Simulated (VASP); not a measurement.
# HfSiSe (P1) in VASP: single point with PBEsol

Aim: the single point of HfSiSe with PBEsol.

Everything below comes from runs of VASP 6.6.1. Logs are shortened: lines on timing, memory, paths and dates and some standing lists are left out, and cuts for length are marked.

## Step 1: The cell of the first run

The typed cell holds 6 atoms: a = 3.701 Å, b = 3.702 Å, c = 8.486 Å, α = 89.96°, β = 90.04°, γ = 89.97°.

## Step 2: Single point, PBEsol

File INCAR:

```
PREC = Accurate ; ENCUT = 400
EDIFF = 1E-6 ; ISMEAR = -1
SIGMA = 0.1 ; LREAL = F
LASPH = T ; NELM = 120
ALGO = Normal ; ISIF = 2
LWAVE = F ; LCHARG = F
GGA = PS ; NBANDS = 29
GGA_COMPAT = F
```

File KPOINTS:

```
Automatic mesh
0
Gamma
  4 4 2
```

File POSCAR:

```
HfSiSe
1.0
    3.7010330000      0.0008870000     -0.0012270000
    0.0008870000      3.7015850000      0.0011590000
   -0.0028130000      0.0026560000      8.4859890000
Hf Si Se
2 2 2
Direct
    0.9898089349      0.5189475798      0.2253247129
    0.4999116535      0.9359089800      0.7435755188
    1.0279785826      0.9812721584      0.9946839473
    0.5073454125      0.4155816651      1.0166139567
    0.9493800134      0.4723149116      0.6152515018
    0.4423664551      0.9965782076      0.3575588832
```

Potentials or basis: VASP PAW PBE potentials, release 64 (Hf_pv, Si, Se).

Launch:

```sh
cat potpaw_PBE.64/Hf_pv/POTCAR potpaw_PBE.64/Si/POTCAR potpaw_PBE.64/Se/POTCAR > POTCAR
mpirun -np 1 vasp_std > vasp.out
```

OUTCAR:

```text
PREC = Accurate
   ENCUT = 400
   EDIFF = 1E-6
   ISMEAR = -1
   LREAL = F
   LASPH = T
   NELM = 120
   ISIF = 2
   GGA = PS

 ion  position               nearest neighbor table
   1  0.990  0.519  0.225-   4 2.54   3 2.60   4 2.64   6 2.68   6 2.79   3 2.80   6 2.91   6 3.02
                             5 3.32
   2  0.500  0.936  0.744-   5 2.63   3 2.76   5 2.81   5 2.88   3 2.90   4 2.92   4 3.01   5 3.04
                             6 3.29
   3  0.028  0.981  0.995-   4 2.40   4 2.52   1 2.60   4 2.75   2 2.76   1 2.80   4 2.85   2 2.90

   4  0.507  0.416  0.017-   3 2.40   3 2.52   1 2.54   1 2.64   3 2.75   3 2.85   2 2.92   2 3.01

   5  0.949  0.472  0.615-   2 2.63   2 2.81   2 2.88   2 3.04   1 3.32
   6  0.442  0.997  0.358-   1 2.68   1 2.79   1 2.91   1 3.02   2 3.29

  LATTYP: Found a base centered monoclinic cell.
 ALAT       =    34.3497091878
 B/A-ratio  =     0.1524232936
 C/A-ratio  =     0.2470469207
 COS(beta)  =    -0.9883265725

  Lattice vectors:

 A1 = (   0.0047390000,  -3.7068970000, -16.9731370000)
 A2 = (   3.7066590000,  -0.0044250000, -16.9732050000)
 A3 = (  -0.0028130000,   0.0026560000,   8.4859890000)

Analysis of symmetry for initial positions (statically):
=====================================================================
 Subroutine PRICEL returns:
 Original cell was already a primitive cell.

 Routine SETGRP: Setting up the symmetry group for a
 base centered monoclinic supercell.

 Subroutine GETGRP returns: Found  1 space group operations
 (whereof  1 operations were pure point group operations)
 out of a pool of  4 trial point group operations.

The static configuration has the point symmetry C_1 .

Analysis of symmetry for dynamics (positions and initial velocities):
=====================================================================
 Subroutine PRICEL returns:
 Original cell was already a primitive cell.

 Routine SETGRP: Setting up the symmetry group for a
 base centered monoclinic supercell.

 Subroutine GETGRP returns: Found  1 space group operations
 (whereof  1 operations were pure point group operations)
 out of a pool of  4 trial point group operations.

The dynamic configuration has the point symmetry C_1 .

 Subroutine INISYM returns: Found  1 space group operations
 (whereof  1 operations are pure point group operations),
 and found     1 'primitive' translations

----------------------------------------------------------------------------------------

                                     Primitive cell

  volume of cell :     116.2554

  direct lattice vectors                    reciprocal lattice vectors
     3.701033000  0.000887000 -0.001227000     0.270194880 -0.000064774  0.000089587
     0.000887000  3.701585000  0.001159000    -0.000064774  0.270154584 -0.000084576
    -0.002813000  0.002656000  8.485989000     0.000039077 -0.000036907  0.117841327

  length of vectors
     3.701033310  3.701585288  8.485989882     0.270194903  0.270154605  0.117841340

  position of ions in fractional coordinates (direct lattice)
     0.989808935  0.518947580  0.225324713
     0.499911653  0.935908980  0.743575519
     0.027978583  0.981272158  0.994683947
     0.507345413  0.415581665  0.016613957
     0.949380013  0.472314912  0.615251502
     0.442366455  0.996578208  0.357558883

  ion indices of the primitive-cell ions
   primitive index   ion index
                 1           1
                 2           2
                 3           3
                 4           4
                 5           5
                 6           6

----------------------------------------------------------------------------------------

 KPOINTS: Automatic mesh

Automatic generation of k-mesh.
 Grid dimensions read from file:
 generate k-points for:    4    4    2

 Generating k-lattice:

  Cartesian coordinates                     Fractional coordinates (reciprocal lattice)
     0.067548720 -0.000016194  0.000022397     0.250000000  0.000000000  0.000000000
    -0.000016194  0.067538646 -0.000021144     0.000000000  0.250000000 -0.000000000
     0.000019538 -0.000018453  0.058920664     0.000000000  0.000000000  0.500000000

  Length of vectors
     0.067548726  0.067538651  0.058920670

  Shift w.r.t. Gamma in fractional coordinates (k-lattice)
     0.000000000  0.000000000  0.000000000

 Subroutine IBZKPT returns following result:
 ===========================================

 Found     20 irreducible k-points:

 Following reciprocal coordinates:
            Coordinates               Weight
  0.000000  0.000000  0.000000      1.000000
  0.250000 -0.000000  0.000000      2.000000
  0.500000 -0.000000  0.000000      1.000000
 -0.000000  0.250000  0.000000      2.000000
  0.250000  0.250000  0.000000      2.000000
  0.500000  0.250000 -0.000000      2.000000
[... 12 lines left out ...]
  0.250000  0.500000  0.500000      2.000000
  0.500000  0.500000  0.500000      1.000000
   k-points           NKPTS =     20   k-points in BZ     NKDIM =     20   number of bands    NBANDS=     29
   number of dos      NEDOS =    301   number of ions     NIONS =      6
   total plane-waves  NPLWV =  32256
   dimension x,y,z NGX =    24 NGY =   24 NGZ =   56
   dimension x,y,z NGXF=    48 NGYF=   48 NGZF=  112
   ions per type =               2   2   2
   NGX,Y,Z   is equivalent  to a cutoff of  10.78, 10.78, 10.97 a.u.
   NGXF,Y,Z  is equivalent  to a cutoff of  21.56, 21.56, 21.94 a.u.
 SYSTEM =  unknown system
   PREC   = accura    normal or accurate (medium, high low for compatibility)
   ISTART =      0    job   : 0-new  1-cont  2-samecut
   ICHARG =      2    charge: 1-file 2-atom 10-const
   ISPIN  =      1    spin polarized calculation?
   LNONCOLLINEAR =      F non collinear calculations
   LSORBIT =      F    spin-orbit coupling
   LASPH  =      T    aspherical Exc in radial PAW
   ENCUT  =  400.0 eV  29.40 Ry    5.42 a.u.   6.04  6.04 13.84*2*pi/ulx,y,z
   NELM   =    120;   NELMIN=  2; NELMDL= -5     # of ELM steps
   EDIFF  = 0.1E-05   stopping-criterion for ELM
   LREAL  =      F    real-space projection
   EDIFFG = 0.1E-04   stopping-criterion for IOM
   NSW    =      0    number of steps for IOM
   IBRION =     -1    ionic relax: 0-MD 1-quasi-New 2-CG
   NFREE  =      0    steps in history (QN), initial steepest desc. (CG)
   ISIF   =      2    stress and relaxation
   ISYM   =      2    0-nonsym 1-usesym 2-fastsym
   POTIM  = 0.5000    time-step for ionic-motion
   TEBEG  =    0.0;   TEEND  =   0.0 temperature during run
   PSTRESS=    0.0 pullay stress
   NELECT =      40.0000    total number of electrons
   NUPDOWN=      -1.0000    fix difference up-down
   EMIN   =  10.00;   EMAX   =-10.00  energy-range for DOS
   EFERMI =   0.00;   METHOD = LEGACY
   ISMEAR =    -1;   SIGMA  =   0.10  broadening in eV -4-tet -1-fermi 0-gaus
   EFERMI_NEDOS =   21; number of points for ismear=-14 and -15
   IALGO  =     38    algorithm
   IMIX   =      4    mixing-type and parameters
     AMIX     =   0.40;   BMIX     =  1.00
     AMIX_MAG =   1.60;   BMIX_MAG =  1.00
  volume/ion in A,a.u.               =      19.38       130.75
  Fermi-wavevector in a.u.,A,eV,Ry     =   1.147160  2.167817 17.904927  1.315975
  Thomas-Fermi vector in A             =   2.283841
   LORBIT       =      0    0 simple, 1 ext, 2 COOP (PROOUT), +10 PAW based schemes
   GGA     = PS    functional components
   LHFCALC =     F    Hartree Fock is set to
   AEXX    =    0.0000 exact exchange contribution
   IVDW    =     0    specifies the selected vdW correction
   LEPSILON=     F    determine dielectric tensor
   LRPA    =     F    only Hartree local field effects (RPA)
 non-spin polarized calculation
  energy-cutoff  :      400.00
  volume of cell :      116.26
 maximum number of plane-waves:      2144
   NGX = 13   NGY = 13   NGZ = 27

 number of electron      40.0000003 magnetization

 Free energy of the ion-electron system (eV)
  ---------------------------------------------------
  ext. energy  EPLUGINS =         0.00000000
  ---------------------------------------------------
  free energy    TOTEN  =       -45.47626519 eV

  energy without entropy =      -45.45000488  energy(sigma->0) =      -45.46313503

 E-fermi :   6.1403     XC(G=0): -10.9108

 val. band max:        5.8900791281   @ k =   0.0000   0.5000   0.5000
 cond. band min:       6.1760256655   @ k =   0.0000   0.5000   0.5000
 fundamental gap:      0.2859465374
 Fermi energy:         6.1403164696

 k-point     1 :       0.0000    0.0000    0.0000
  band No.  band energies     occupation
      1     -25.2256      2.00000
      2     -25.1775      2.00000
      3     -25.1636      2.00000
      4     -24.7789      2.00000
      5     -24.7356      2.00000
      6     -24.7155      2.00000
[... 21 lines left out ...]
     28       9.9984      0.00000
     29      10.4830      0.00000

 k-point     2 :       0.2500   -0.0000    0.0000
  band No.  band energies     occupation
      1     -25.2429      2.00000
      2     -25.1909      2.00000
      3     -25.1721      2.00000
      4     -24.7983      2.00000
      5     -24.7624      2.00000
      6     -24.7132      2.00000
[... 21 lines left out ...]
     28       9.8421      0.00000
     29      10.5436      0.00000

 k-point     3 :       0.5000   -0.0000    0.0000
  band No.  band energies     occupation
      1     -25.2829      2.00000
      2     -25.1948      2.00000
      3     -25.1669      2.00000
      4     -24.8500      2.00000
      5     -24.7585      2.00000
      6     -24.7083      2.00000
[... 21 lines left out ...]
     28       9.6120      0.00000
     29       9.8916      0.00000

 k-point     4 :      -0.0000    0.2500    0.0000
  band No.  band energies     occupation
      1     -25.2324      2.00000
      2     -25.2155      2.00000
      3     -25.1576      2.00000
      4     -24.7958      2.00000
      5     -24.7553      2.00000
      6     -24.7212      2.00000
[... 469 lines left out ...]
     28       9.6010      0.00000
     29       9.7465      0.00000

 k-point    19 :       0.2500    0.5000    0.5000
  band No.  band energies     occupation
      1     -25.2707      2.00000
      2     -25.2299      2.00000
      3     -25.1767      2.00000
      4     -24.8333      2.00000
      5     -24.7841      2.00000
      6     -24.7341      2.00000
[... 21 lines left out ...]
     28      10.3250      0.00000
     29      10.4493      0.00000

 k-point    20 :       0.5000    0.5000    0.5000
  band No.  band energies     occupation
      1     -25.2715      2.00000
      2     -25.2578      2.00000
      3     -25.1809      2.00000
      4     -24.8329      2.00000
      5     -24.8241      2.00000
      6     -24.7313      2.00000
[... 21 lines left out ...]
     28      10.4607      0.00000
     29      10.9993      0.00000

------------------------ aborting loop because EDIFF is reached ----------------------------------------

  FORCE on cell =-STRESS in cart. coord.  units (eV):
  Direction    XX          YY          ZZ          XY          YZ          ZX
  --------------------------------------------------------------------------------------
  -------------------------------------------------------------------------------------
  Total       -4.4391196     -5.6590596     -0.7479481      0.4147090     -0.6634298      0.5022876
  in kB      -61.1778762    -77.9905200    -10.3078722      5.7153257     -9.1430806      6.9222934
  external PRESSURE =     -49.8254228 kB  Pullay stress =       0.0000000 kB

 VOLUME and BASIS-vectors are now :
 -----------------------------------------------------------------------------
  energy-cutoff  :      400.00
  volume of cell :      116.26
      direct lattice vectors                 reciprocal lattice vectors
     3.701033000  0.000887000 -0.001227000     0.270194880 -0.000064774  0.000089587
     0.000887000  3.701585000  0.001159000    -0.000064774  0.270154584 -0.000084576
    -0.002813000  0.002656000  8.485989000     0.000039077 -0.000036907  0.117841327

 POSITION                                       TOTAL-FORCE (eV/Angst)
 -----------------------------------------------------------------------------------
      3.66314      1.92241      1.91149        -0.118075     -1.113880      2.896362
      1.84893      3.46676      6.31045        -0.502276      0.848971      0.082287
      0.10162      3.63493      8.44198        -0.526935     -0.282329     -0.808072
      1.87802      1.53880      0.14085        -0.284409      0.813798     -2.620598
      3.51237      1.75079      5.22040         0.693817     -0.449597      0.377943
      1.63709      3.69026      3.03485         0.737877      0.183036      0.072078
 -----------------------------------------------------------------------------------
    total drift:                               -0.000046      0.000194     -0.000614

  FREE ENERGIE OF THE ION-ELECTRON SYSTEM (eV)
  ---------------------------------------------------
  free  energy   TOTEN  =       -45.4762651869 eV

  energy  without entropy=      -45.4500048817  energy(sigma->0) =      -45.46313503
```

It took 51 s on 1 thread of Intel Xeon (Emerald Rapids), shared host; peak memory 0.2 GiB.

What came out:

```yaml
Free_energy: -45.4763 eV
Pressure: -5.0 GPa
Largest_force: 3.105 eV/Å
Band_gap_on_the_k_mesh: zero (bands 20 and 21 overlap by 0.02 eV)
```

Forces on the atoms (eV/Å):
```
Hf  -0.118 -1.114  2.896
Hf  -0.502  0.849  0.082
Si  -0.527 -0.282 -0.808
Si  -0.284  0.814 -2.621
Se   0.694 -0.450  0.378
Se   0.738  0.183  0.072
```

Caveat: the k points lie up to 0.42 Å⁻¹ apart; the PAW data sets were made with another functional, which shifts forces and pressure a little; spin-orbit coupling is left out, which moves the levels of the heavy elements.

The gap in the log of VASP goes by the Fermi energy; the results here count the filled bands.